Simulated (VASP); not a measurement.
# Li2HfF6 (P1) in VASP: single point with r2SCAN

Aim: the single point of Li2HfF6 with r2SCAN.

All numbers are computed with VASP 6.6.1; they aren't measurements. Logs are shortened: lines on timing, memory, paths and dates and some standing lists are left out, and cuts for length are marked.

## (1) The structure

The typed cell holds 9 atoms: a = 5.007 Å, b = 4.961 Å, c = 4.495 Å, α = 88.57°, β = 89.54°, γ = 61.15°.

The cell was built by a generator and needn't be a form met in nature.

## (2) Single point, r2SCAN

Contents of POSCAR:

```
Li2HfF6
1.0
    2.5581309300      4.3039233500      0.0199579900
   -2.5121876000      4.2773974500      0.0608420000
   -0.0381721500      0.0435568200      4.4946589900
Hf Li F
1 2 6
Direct
    0.9869270000      0.0141700000      0.0144610000
    0.3402520000      0.3280280000      0.5073760000
    0.6701420000      0.6681840000      0.4978410000
    0.0224710000      0.3143440000      0.2403840000
    0.6673020000      0.0014410000      0.2389690000
    0.3439160000      0.6675170000      0.2530110000
    0.6811920000      0.3328680000      0.7190020000
    0.3047280000      0.9944700000      0.7341080000
    0.0136880000      0.6845240000      0.7360490000
```

Contents of INCAR.step1:

```
SYSTEM = Li2HfF6
PREC = Accurate
ENCUT = 520
ISMEAR = -1
SIGMA = 0.1
LREAL = .FALSE.
LASPH = .TRUE.
NELM = 100
NBANDS = 39
GGA = PE
ALGO = Normal
EDIFF = 1E-4
LWAVE = .TRUE.
LCHARG = .FALSE.
```

Contents of INCAR.step2:

```
SYSTEM = Li2HfF6
PREC = Accurate
ENCUT = 520
EDIFF = 1E-6
ISMEAR = -1
SIGMA = 0.1
LREAL = .FALSE.
LASPH = .TRUE.
NELM = 100
ALGO = Normal
ISIF = 2
LWAVE = .FALSE.
LCHARG = .FALSE.
METAGGA = R2SCAN
LMIXTAU = .TRUE.
NBANDS = 39
ISTART = 1
```

Contents of KPOINTS:

```
Automatic mesh
0
Gamma
  4 4 4
  0.5 0 0
```

Potentials or basis: VASP PAW PBE potentials, release 64 (Hf_pv, Li_sv, F).

Launch:

```console
$ cat potpaw_PBE.64/Hf_pv/POTCAR potpaw_PBE.64/Li_sv/POTCAR potpaw_PBE.64/F/POTCAR > POTCAR
$ cp INCAR.step1 INCAR
$ mpirun -np 1 vasp_std > vasp.out
$ cp INCAR.step2 INCAR
$ mpirun -np 1 vasp_std > vasp.out
```

OUTCAR:

```text
SYSTEM = Li2HfF6
   PREC = Accurate
   ENCUT = 520
   EDIFF = 1E-6
   ISMEAR = -1
   LREAL = .FALSE.
   LASPH = .TRUE.
   NELM = 100
   ISIF = 2
   METAGGA = R2SCAN
   ISTART = 1

 ion  position               nearest neighbor table
   1  0.987  0.014  0.014-   4 1.90   5 1.91   8 1.99   9 2.04   7 2.05   6 2.07
   2  0.340  0.328  0.507-   7 1.97   8 2.00   6 2.02   4 2.03   9 2.03   5 2.07
   3  0.670  0.668  0.498-   7 1.89   6 1.98   5 1.99   9 2.07   8 2.07   4 2.15
   4  0.022  0.314  0.240-   1 1.90   2 2.03   3 2.15
   5  0.667  0.001  0.239-   1 1.91   3 1.99   2 2.07
   6  0.344  0.668  0.253-   3 1.98   2 2.02   1 2.07
   7  0.681  0.333  0.719-   3 1.89   2 1.97   1 2.05
   8  0.305  0.994  0.734-   1 1.99   2 2.00   3 2.07
   9  0.014  0.685  0.736-   2 2.03   1 2.04   3 2.07

  LATTYP: Found a triclinic cell.
 ALAT       =     8.7719136891
 B/A-ratio  =     0.5780440760
 C/A-ratio  =     1.1130262593
 COS(alpha) =     0.0016386379
 COS(beta)  =     0.4356799553
 COS(gamma) =     0.8722064813

  Lattice vectors:

 A1 = (  -7.6284494600,  -4.3304492500,   0.0209260200)
 A2 = (  -5.0703185300,  -0.0265259000,   0.0408840100)
 A3 = (  -0.0077711800,  -8.6248776200,  -4.5754589800)

Analysis of symmetry for initial positions (statically):
=====================================================================
 Subroutine PRICEL returns:
 Original cell was already a primitive cell.

 Routine SETGRP: Setting up the symmetry group for a
 triclinic supercell.

 Subroutine GETGRP returns: Found  1 space group operations
 (whereof  1 operations were pure point group operations)
 out of a pool of  2 trial point group operations.

The static configuration has the point symmetry C_1 .

Analysis of symmetry for dynamics (positions and initial velocities):
=====================================================================
 Subroutine PRICEL returns:
 Original cell was already a primitive cell.

 Routine SETGRP: Setting up the symmetry group for a
 triclinic supercell.

 Subroutine GETGRP returns: Found  1 space group operations
 (whereof  1 operations were pure point group operations)
 out of a pool of  2 trial point group operations.

The dynamic configuration has the point symmetry C_1 .

 Subroutine INISYM returns: Found  1 space group operations
 (whereof  1 operations are pure point group operations),
 and found     1 'primitive' translations

----------------------------------------------------------------------------------------

                                     Primitive cell

  volume of cell :      97.7629

  direct lattice vectors                    reciprocal lattice vectors
     2.558130930  4.303923350  0.019957990     0.196626594  0.115474276  0.000550869
    -2.512187600  4.277397450  0.060842000    -0.197864340  0.117618074 -0.002820231
    -0.038172150  0.043556820  4.494658990     0.001805296 -0.002104888  0.222522019

  length of vectors
     5.006814195  4.960939148  4.495032118     0.228027694  0.230200482  0.222539297

  position of ions in fractional coordinates (direct lattice)
     0.986927000  0.014170000  0.014461000
     0.340252000  0.328028000  0.507376000
     0.670142000  0.668184000  0.497841000
     0.022471000  0.314344000  0.240384000
     0.667302000  0.001441000  0.238969000
     0.343916000  0.667517000  0.253011000
     0.681192000  0.332868000  0.719002000
     0.304728000  0.994470000  0.734108000
     0.013688000  0.684524000  0.736049000

  ion indices of the primitive-cell ions
   primitive index   ion index
                 1           1
                 2           2
                 3           3
                 4           4
                 5           5
                 6           6
                 7           7
                 8           8
                 9           9

----------------------------------------------------------------------------------------

 KPOINTS: Automatic mesh

Automatic generation of k-mesh.
 Grid dimensions read from file:
 generate k-points for:    4    4    4

 Generating k-lattice:

  Cartesian coordinates                     Fractional coordinates (reciprocal lattice)
     0.049156648  0.028868569  0.000137717     0.250000000  0.000000000 -0.000000000
    -0.049466085  0.029404518 -0.000705058     0.000000000  0.250000000 -0.000000000
     0.000451324 -0.000526222  0.055630505    -0.000000000  0.000000000  0.250000000

  Length of vectors
     0.057006924  0.057550120  0.055634824

  Shift w.r.t. Gamma in fractional coordinates (k-lattice)
     0.500000000  0.000000000  0.000000000

 Subroutine IBZKPT returns following result:
 ===========================================

 Found     32 irreducible k-points:

 Following reciprocal coordinates:
            Coordinates               Weight
  0.125000  0.000000  0.000000      2.000000
  0.375000  0.000000  0.000000      2.000000
  0.125000  0.250000  0.000000      2.000000
  0.375000  0.250000  0.000000      2.000000
 -0.375000  0.250000 -0.000000      2.000000
 -0.125000  0.250000 -0.000000      2.000000
[... 16 lines left out ...]
 -0.375000 -0.250000  0.250000      2.000000
 -0.125000 -0.250000  0.250000      2.000000
 [... further k-points ...]
   k-points           NKPTS =     32   k-points in BZ     NKDIM =     32   number of bands    NBANDS=     39
   number of dos      NEDOS =    301   number of ions     NIONS =      9
   total plane-waves  NPLWV =  57600
   dimension x,y,z NGX =    40 NGY =   40 NGZ =   36
   dimension x,y,z NGXF=    80 NGYF=   80 NGZF=   72
   ions per type =               1   2   6
   NGX,Y,Z   is equivalent  to a cutoff of  13.28, 13.40, 13.31 a.u.
   NGXF,Y,Z  is equivalent  to a cutoff of  26.56, 26.81, 26.63 a.u.
 SYSTEM =  Li2HfF6
   PREC   = accura    normal or accurate (medium, high low for compatibility)
   ISTART =      1    job   : 0-new  1-cont  2-samecut
   ICHARG =      0    charge: 1-file 2-atom 10-const
   ISPIN  =      1    spin polarized calculation?
   LNONCOLLINEAR =      F non collinear calculations
   LSORBIT =      F    spin-orbit coupling
   LASPH  =      T    aspherical Exc in radial PAW
   ENCUT  =  520.0 eV  38.22 Ry    6.18 a.u.   9.31  9.22  8.36*2*pi/ulx,y,z
   NELM   =    100;   NELMIN=  2; NELMDL=  0     # of ELM steps
   EDIFF  = 0.1E-05   stopping-criterion for ELM
   LREAL  =      F    real-space projection
   EDIFFG = 0.1E-04   stopping-criterion for IOM
   NSW    =      0    number of steps for IOM
   IBRION =     -1    ionic relax: 0-MD 1-quasi-New 2-CG
   NFREE  =      0    steps in history (QN), initial steepest desc. (CG)
   ISIF   =      2    stress and relaxation
   ISYM   =      2    0-nonsym 1-usesym 2-fastsym
   POTIM  = 0.5000    time-step for ionic-motion
   TEBEG  =    0.0;   TEEND  =   0.0 temperature during run
   PSTRESS=    0.0 pullay stress
   NELECT =      58.0000    total number of electrons
   NUPDOWN=      -1.0000    fix difference up-down
   EMIN   =  10.00;   EMAX   =-10.00  energy-range for DOS
   EFERMI =   0.00;   METHOD = LEGACY
   ISMEAR =    -1;   SIGMA  =   0.10  broadening in eV -4-tet -1-fermi 0-gaus
   EFERMI_NEDOS =   21; number of points for ismear=-14 and -15
   IALGO  =     38    algorithm
   IMIX   =      4    mixing-type and parameters
     AMIX     =   0.40;   BMIX     =  1.00
     AMIX_MAG =   1.60;   BMIX_MAG =  1.00
  volume/ion in A,a.u.               =      10.86        73.30
  Fermi-wavevector in a.u.,A,eV,Ry     =   1.375602  2.599511 25.746039  1.892280
  Thomas-Fermi vector in A             =   2.500923
   LORBIT       =      0    0 simple, 1 ext, 2 COOP (PROOUT), +10 PAW based schemes
   METAGGA = R2SCAN    functional components
   LHFCALC =     F    Hartree Fock is set to
   AEXX    =    0.0000 exact exchange contribution
   IVDW    =     0    specifies the selected vdW correction
   LEPSILON=     F    determine dielectric tensor
   LRPA    =     F    only Hartree local field effects (RPA)
 non-spin polarized calculation
  energy-cutoff  :      520.00
  volume of cell :       97.76
 maximum number of plane-waves:      2645
 NGX is ok and might be reduce to    40
   NGX = 19   NGY = 19   NGZ = 17

 number of electron      57.9999996 magnetization

 Free energy of the ion-electron system (eV)
  ---------------------------------------------------
  ext. energy  EPLUGINS =         0.00000000
  ---------------------------------------------------
  free energy    TOTEN  =      -101.97599403 eV

  energy without entropy =     -101.97599403  energy(sigma->0) =     -101.97599403

 E-fermi :   0.2420     XC(G=0): -10.3679

 val. band max:       -2.2215792205   @ k =   0.1250   0.0000   0.5000
 cond. band min:       5.8906535613   @ k =   0.1250   0.5000   0.0000
 fundamental gap:      8.1122327818
 Fermi energy:         0.2419714682

 k-point     1 :       0.1250    0.0000    0.0000
  band No.  band energies     occupation
      1     -44.1963      2.00000
      2     -44.1674      2.00000
      3     -31.2960      2.00000
      4     -31.2205      2.00000
      5     -30.9651      2.00000
      6     -24.1171      2.00000
[... 31 lines left out ...]
     38      13.1293      0.00000
     39      13.4603      0.00000

 k-point     2 :       0.3750    0.0000    0.0000
  band No.  band energies     occupation
      1     -44.1936      2.00000
      2     -44.1702      2.00000
      3     -31.3026      2.00000
      4     -31.2198      2.00000
      5     -30.9690      2.00000
      6     -23.9949      2.00000
[... 913 lines left out ...]
     38      12.8174      0.00000
     39      12.8896      0.00000

 k-point    24 :      -0.1250   -0.2500    0.2500
  band No.  band energies     occupation
      1     -44.1950      2.00000
      2     -44.1687      2.00000
      3     -31.2968      2.00000
      4     -31.2275      2.00000
      5     -30.9670      2.00000
      6     -24.0017      2.00000
[... 31 lines left out ...]
     38      12.8519      0.00000
     39      13.3790      0.00000

 [... further k-points ...]

------------------------ aborting loop because EDIFF is reached ----------------------------------------

  FORCE on cell =-STRESS in cart. coord.  units (eV):
  Direction    XX          YY          ZZ          XY          YZ          ZX
  --------------------------------------------------------------------------------------
  -------------------------------------------------------------------------------------
  Total       -2.0197616      3.6750565      1.6769690      0.0973717     -0.8507067     -2.2030139
  in kB      -33.1006457     60.2282674     27.4828257      1.5957650    -13.9417158    -36.1038558
  external PRESSURE =      18.2034825 kB  Pullay stress =       0.0000000 kB

 VOLUME and BASIS-vectors are now :
 -----------------------------------------------------------------------------
  energy-cutoff  :      520.00
  volume of cell :       97.76
      direct lattice vectors                 reciprocal lattice vectors
     2.558130930  4.303923350  0.019957990     0.196626594  0.115474276  0.000550869
    -2.512187600  4.277397450  0.060842000    -0.197864340  0.117618074 -0.002820231
    -0.038172150  0.043556820  4.494658990     0.001805296 -0.002104888  0.222522019

 POSITION                                       TOTAL-FORCE (eV/Angst)
 -----------------------------------------------------------------------------------
      2.48854      4.30890      0.08556         1.874929     -0.138868     -1.952845
      0.02697      2.88962      2.30723        -0.204027      0.092536      0.054892
      0.01670      5.76401      2.29165        -0.140478     -0.053839      0.130412
     -0.74138      1.45176      1.10002        -0.830673      1.197018      0.891619
      1.69430      2.88859      1.08749        -0.548902     -1.110618      0.921145
     -0.80680      4.34644      1.18468        -0.647525     -0.199763     -0.456775
      0.87891      4.38692      3.26552         0.467688     -0.209663      0.593619
     -1.74678      5.59724      3.36615         0.220480      0.922638     -0.253162
     -1.71273      3.01895      3.35021        -0.191491     -0.499441      0.071095
 -----------------------------------------------------------------------------------
    total drift:                               -0.011826     -0.022268      0.035455

  FREE ENERGIE OF THE ION-ELECTRON SYSTEM (eV)
  ---------------------------------------------------
  free  energy   TOTEN  =      -101.9759940319 eV

  energy  without entropy=     -101.9759940318  energy(sigma->0) =     -101.97599403
```

Run time: 6 min. Hardware: 1 thread of Intel Xeon Platinum 8488C (Sapphire Rapids), shared host; peak memory 0.3 GiB.

What came out:

```yaml
Free_energy: -101.9760 eV
Largest_force: 2.711 eV/Å
Band_gap_on_the_k_mesh: 8.11 eV, indirect (least direct gap 8.20 eV)
```

Forces on the atoms (eV/Å):
```
Hf   1.875 -0.139 -1.953
Li  -0.204  0.093  0.055
Li  -0.140 -0.054  0.130
F   -0.831  1.197  0.892
F   -0.549 -1.111  0.921
F   -0.648 -0.200 -0.457
F    0.468 -0.210  0.594
F    0.220  0.923 -0.253
F   -0.191 -0.499  0.071
```

Caveat: the cutoff is under 1.25 times the usual one of these potentials, so pressure, stress and relaxed cells hold a basis-set (Pulay) error; the PAW data sets were made with another functional, which shifts forces and pressure a little; spin-orbit coupling is left out, which moves the levels of the heavy elements.
